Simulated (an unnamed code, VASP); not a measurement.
# LuGaP2 (CuAu-ordered zincblende type (invented)): VASP beside the unnamed code, part 2 of 3

Wanted: the spread between two codes on one cell, functional and k mesh. The cell is generated by rule, not measured, and may not be a known phase. The cell is taken from a series of runs on this material, whose earlier steps may have relaxed, scaled, displaced or heated it; both programs get it as it stands.

VASP 6.6.1 and the unnamed code.

So far: The structure; VASP: zone-centre phonons, PBEsol.

## (2) VASP: zone-centre phonons, PBEsol (continued)

Level of this step: PBEsol, 4f electrons in the core; plane waves and PAW (Ga_d, Lu_3, P); invented cell (VASP).

From OUTCAR (step 2):

```text
ion  position               nearest neighbor table
   1  0.000  0.000  0.000-   3 2.40   4 2.40   3 2.40   4 2.40
   2  0.500  0.500  0.500-   3 2.62   4 2.62   4 2.62   3 2.62
   3  0.000  0.500  0.220-   1 2.40   1 2.40   2 2.62   2 2.62
   4  0.500  0.000  0.780-   1 2.40   1 2.40   2 2.62   2 2.62

  LATTYP: Found a simple tetragonal cell.
 ALAT       =     4.0135531213
 C/A-ratio  =     1.4960172450

 Subroutine GETGRP returns: Found  8 space group operations
 (whereof  8 operations were pure point group operations)

The static configuration has the point symmetry D_2d.

 Found     84 irreducible k-points:

   k-points           NKPTS =     84   k-points in BZ     NKDIM =     84   number of bands    NBANDS=     22

   dimension x,y,z NGX =    30 NGY =   30 NGZ =   48
   dimension x,y,z NGXF=    60 NGYF=   60 NGZF=   96

   ENCUT  =  500.0 eV  36.75 Ry    6.06 a.u.   7.32  7.32 10.95*2*pi/ulx,y,z

   NELECT =      32.0000    total number of electrons

 k-points in reciprocal lattice and weights: Automatic mesh
   0.00000000  0.00000000  0.00000000       0.002
   0.10000000  0.00000000  0.00000000       0.007
   0.20000000  0.00000000  0.00000000       0.007
   0.30000000  0.00000000  0.00000000       0.007
   0.40000000  0.00000000  0.00000000       0.007
   0.50000000  0.00000000  0.00000000       0.003
   0.10000000  0.10000000  0.00000000       0.007
   0.20000000  0.10000000  0.00000000       0.013
   0.30000000  0.10000000  0.00000000       0.013
[...]
0.000000000  4.013553121  0.000000000     0.000000000  0.249155790  0.000000000
     0.000000000  0.000000000  6.004344683     0.000000000  0.000000000  0.166546068

 POSITION                                       TOTAL-FORCE (eV/Angst)
 -----------------------------------------------------------------------------------
      0.00000      0.00000      0.00000         0.000000     -0.000000     -0.000000
      2.00678      2.00678      3.00217         0.000000      0.000000     -0.000000
      0.00000      2.00678      1.31973        -0.000000     -0.000000     -0.037537
      2.00678      0.00000      4.68462         0.000000     -0.000000      0.037537
 -----------------------------------------------------------------------------------
    total drift:                                0.000000     -0.000000     -0.000000

 MACROSCOPIC STATIC DIELECTRIC TENSOR (including local field effects in DFT)
 ------------------------------------------------------
          10.070988    -0.000000    -0.000000
           0.000000    10.070988     0.000000
           0.000000     0.000000     9.809585
 ------------------------------------------------------

 PIEZOELECTRIC TENSOR (including local field effects)  for field in x, y, z        (C/m^2)
          XX          YY          ZZ          XY          YZ          ZX
  --------------------------------------------------------------------------------
  x     0.00000    -0.00000     0.00000     0.00000     0.00000     0.71833
  y     0.00000     0.00000     0.00000     0.00000    -0.71833     0.00000
  z     0.87364    -0.87364     0.00000     0.00000     0.00000     0.00000

 BORN EFFECTIVE CHARGES (including local field effects) (in |e|, cummulative output)
 ---------------------------------------------------------------------------------
 ion    1
    1     2.69366     0.00000     0.00000
    2     0.00000     2.69366    -0.00000
    3     0.00000     0.00000     2.49636
 ion    2
    1     2.10356     0.00000     0.00000
    2     0.00000     2.10356     0.00000
    3     0.00000     0.00000     3.35412
 ion    3
    1    -2.15310     0.00000     0.00000
    2     0.00000    -2.64411     0.00000
    3     0.00000     0.00000    -2.92524
 ion    4
    1    -2.64411     0.00000     0.00000
    2     0.00000    -2.15310    -0.00000
    3     0.00000     0.00000    -2.92524

 Eigenvectors and eigenvalues of the dynamical matrix
 ----------------------------------------------------

   1 f  =   10.212116 THz    64.164614 2PiTHz  340.639509 cm-1    42.233897 meV
             X         Y         Z           dx          dy          dz
      0.000000  0.000000  0.000000    -0.000000    0.000000   -0.000000
      2.006777  2.006777  3.002172    -0.000000    0.000000   -0.000000
      0.000000  2.006777  1.319726    -0.000000    0.000000    0.707107
      2.006777  0.000000  4.684619     0.000000   -0.000000   -0.707107

   2 f  =    9.256584 THz    58.160832 2PiTHz  308.766406 cm-1    38.282138 meV
             X         Y         Z           dx          dy          dz
      0.000000  0.000000  0.000000    -0.000000    0.000000   -0.402679
      2.006777  2.006777  3.002172    -0.000000    0.000000   -0.267074
      0.000000  2.006777  1.319726     0.000000   -0.000000    0.619081
      2.006777  0.000000  4.684619     0.000000   -0.000000    0.619081

   3 f  =    8.455830 THz    53.129550 2PiTHz  282.056145 cm-1    34.970489 meV
             X         Y         Z           dx          dy          dz
      0.000000  0.000000  0.000000     0.508921    0.120177   -0.000000
      2.006777  2.006777  3.002172     0.086618    0.020454    0.000000
      0.000000  2.006777  1.319726    -0.158811   -0.191180    0.000000
      2.006777  0.000000  4.684619    -0.809604   -0.037502    0.000000

   4 f  =    8.455830 THz    53.129550 2PiTHz  282.056145 cm-1    34.970489 meV
             X         Y         Z           dx          dy          dz
      0.000000  0.000000  0.000000     0.120177   -0.508921   -0.000000
      2.006777  2.006777  3.002172     0.020454   -0.086618   -0.000000
      0.000000  2.006777  1.319726    -0.037502    0.809604    0.000000
      2.006777  0.000000  4.684619    -0.191180    0.158811    0.000000

   5 f  =    8.379525 THz    52.650109 2PiTHz  279.510870 cm-1    34.654916 meV
             X         Y         Z           dx          dy          dz
      0.000000  0.000000  0.000000    -0.066516   -0.061173   -0.000000
      2.006777  2.006777  3.002172     0.273706    0.251718    0.000000
      0.000000  2.006777  1.319726    -0.669567    0.109268   -0.000000
      2.006777  0.000000  4.684619     0.118812   -0.615777   -0.000000

   6 f  =    8.379525 THz    52.650109 2PiTHz  279.510870 cm-1    34.654916 meV
             X         Y         Z           dx          dy          dz
      0.000000  0.000000  0.000000    -0.061173    0.066516    0.000000
      2.006777  2.006777  3.002172     0.251718   -0.273706   -0.000000
      0.000000  2.006777  1.319726    -0.615777   -0.118812    0.000000
      2.006777  0.000000  4.684619     0.109268    0.669567   -0.000000

   7 f  =    5.712882 THz    35.895099 2PiTHz  190.561245 cm-1    23.626573 meV
             X         Y         Z           dx          dy          dz
      0.000000  0.000000  0.000000    -0.000000   -0.000000   -0.781572
      2.006777  2.006777  3.002172    -0.000000   -0.000000    0.598177
      0.000000  2.006777  1.319726    -0.000000   -0.000000   -0.125157
      2.006777  0.000000  4.684619     0.000000    0.000000   -0.125157

   8 f  =    1.692530 THz    10.634480 2PiTHz   56.456726 cm-1     6.999739 meV
             X         Y         Z           dx          dy          dz
      0.000000  0.000000  0.000000     0.643144   -0.285726   -0.000000
      2.006777  2.006777  3.002172    -0.482114    0.214186   -0.000000
      0.000000  2.006777  1.319726    -0.191712   -0.173400   -0.000000
      2.006777  0.000000  4.684619     0.390309    0.085171   -0.000000

   9 f  =    1.692530 THz    10.634480 2PiTHz   56.456726 cm-1     6.999739 meV
             X         Y         Z           dx          dy          dz
      0.000000  0.000000  0.000000    -0.285726   -0.643144    0.000000
      2.006777  2.006777  3.002172     0.214186    0.482114    0.000000
      0.000000  2.006777  1.319726     0.085171   -0.390309    0.000000
      2.006777  0.000000  4.684619    -0.173400    0.191712    0.000000

  10 f/i=    0.003155 THz     0.019824 2PiTHz    0.105241 cm-1     0.013048 meV
             X         Y         Z           dx          dy          dz
      0.000000  0.000000  0.000000    -0.000000   -0.000000    0.476439
      2.006777  2.006777  3.002172    -0.000000   -0.000000    0.755550
      0.000000  2.006777  1.319726    -0.000000   -0.000000    0.317923
      2.006777  0.000000  4.684619    -0.000000   -0.000000    0.317923

  11 f/i=    0.010770 THz     0.067667 2PiTHz    0.359235 cm-1     0.044539 meV
             X         Y         Z           dx          dy          dz
      0.000000  0.000000  0.000000    -0.436532    0.180434   -0.000000
      2.006777  2.006777  3.002172    -0.701084    0.289783   -0.000000
      0.000000  2.006777  1.319726    -0.294959    0.120510   -0.000000
      2.006777  0.000000  4.684619    -0.291554    0.121917   -0.000000

  12 f/i=    0.010770 THz     0.067667 2PiTHz    0.359235 cm-1     0.044539 meV
             X         Y         Z           dx          dy          dz
      0.000000  0.000000  0.000000    -0.180434   -0.436532   -0.000000
      2.006777  2.006777  3.002172    -0.289783   -0.701084   -0.000000
      0.000000  2.006777  1.319726    -0.121917   -0.291554   -0.000000
      2.006777  0.000000  4.684619    -0.120510   -0.294959   -0.000000

 MACROSCOPIC STATIC DIELECTRIC TENSOR IONIC CONTRIBUTION
 ------------------------------------------------------
           3.307484     0.000000    -0.000000
           0.000000     3.307484    -0.000000
          -0.000000    -0.000000     3.788673
 ------------------------------------------------------

 ELASTIC MODULI CONTR FROM IONIC RELAXATION (kBar)
 Direction    XX          YY          ZZ          XY          YZ          ZX
 --------------------------------------------------------------------------------
 XX        -203.1637    175.3241    -12.2464      0.0000      0.0000     -0.0000
 YY         175.3241   -203.1637    -12.2464      0.0000     -0.0000      0.0000
 ZZ         -12.2464    -12.2464    -10.7741      0.0000      0.0000     -0.0000
 XY           0.0000      0.0000      0.0000      0.0000      0.0000      0.0000
 YZ           0.0000     -0.0000      0.0000      0.0000   -653.5829      0.0000
 ZX          -0.0000      0.0000     -0.0000      0.0000      0.0000   -607.0692
 --------------------------------------------------------------------------------

 PIEZOELECTRIC TENSOR IONIC CONTR  for field in x, y, z        (C/m^2)
          XX          YY          ZZ          XY          YZ          ZX
  --------------------------------------------------------------------------------
  x     0.00000    -0.00000     0.00000     0.00000    -0.00000    -1.00434
  y     0.00000    -0.00000    -0.00000     0.00000     0.96656     0.00000
  z    -0.77135     0.77135    -0.00000     0.00000     0.00000    -0.00000
```

The data set Lu_3 holds the 4f electrons frozen in the core, so no f bands or f moments appear. The gap is read on the k-mesh alone, so it is an upper bound where the band edges lie off the mesh. Energies printed during the response cycles are not total energies of the cell. With a direct gap this small, the dielectric response converges slowly with the mesh, so tensor and charges are uncertain; a mesh that holds the point of the least gap tends to give too large a tensor. The PAW data sets were made with PBE, which is usual practice but a small mismatch for other functionals.

(Continued in part 3 of 3.)

[Lines on the potential files, build, host, timing and source positions are cut from VASP's logs without a mark.]

[Logs are printed without paths, hosts, clocks, repeated set-up lines and the standing remarks that a program may print on its own settings, such as how far it seeks lower states.]

[Hosts, paths, dates, database ids (printed as entryN), source tags and the programs' standing remarks are cut or masked in the printed files.]

[VASP runs that did not converge can be left out without a line of their own.]
